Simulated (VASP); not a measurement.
These are PBEsol GGA, VASP's PBE PAW potentials (set 64) (plane waves; VASP 6.6.1) values and carry that method's errors.

Gaps are without spin-orbit coupling.

```yaml
volume_per_atom: 21.86 Å³/atom
band gap (over mesh and band path): 5.03 eV
smallest direct gap (over mesh and band path): 5.03 eV
```

Which relaxed crystal gives these values?
(A) Pb2SeS, R-3m (166)
(B) NaCl, Fm-3m (225)
(C) HgI2, Cmc2_1 (36)
(D) MgTe, P6_3/mmc (194)

B, NaCl, Fm-3m (225)
